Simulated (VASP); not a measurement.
```xyz
12
Lattice="6.0773 0.0000 0.0000 0.0000 4.2973 0.0000 0.0000 0.0000 27.9595" Properties=species:S:1:pos:R:3 pbc="T T T"
Cu     0.0000     0.0000    19.3514
Cu     3.0386     2.1486    17.2027
Cu     0.0000     0.0000    15.0541
Cu     3.0386     2.1486    12.9054
Cu     0.0000     0.0000    10.7568
Cu     3.0386     2.1486     8.6081
I      1.5193     0.0000    17.2027
I      4.5580     2.1486    19.3514
I      1.5193     0.0000    12.9054
I      4.5580     2.1486    15.0541
I      1.5193     0.0000     8.6081
I      4.5580     2.1486    10.7568
```

Calculation: PBE GGA, VASP's PBE PAW potentials (set 64) (plane waves; VASP). Run with PREC = Normal, EDIFF = 1E-5, 400 eV cut-off, 4×5×1 Γ-centred mesh, Gaussian smearing of 0.050 eV, potentials Cu I.

Problem. The ions are relaxed. Predict the relaxed structure.

Solution. 
```xyz
12
Lattice="6.0773 0.0000 0.0000 0.0000 4.2973 0.0000 0.0000 0.0000 27.9595" Properties=species:S:1:pos:R:3 pbc="T T T"
Cu     5.6493     0.0000    18.6763
Cu     3.1959     2.1486    17.3118
Cu     0.0821     0.0000    15.0414
Cu     3.1207     2.1486    12.9181
Cu     0.1573     0.0000    10.6477
Cu     2.6107     2.1486     9.2832
I      1.6272     0.0000    17.1781
I      4.5686     2.1486    19.5124
I      1.5894     0.0000    12.8804
I      4.6280     2.1486    15.0791
I      1.5299     0.0000     8.4471
I      4.6659     2.1486    10.7814
```

Problem. How much energy does the relaxation gain?

Solution. The energy (σ→0) changes by -57.8 meV/atom, in 20 ionic steps.

The cell is a thin slab with vacuum, built from CuI (zinc blende): (110) face.
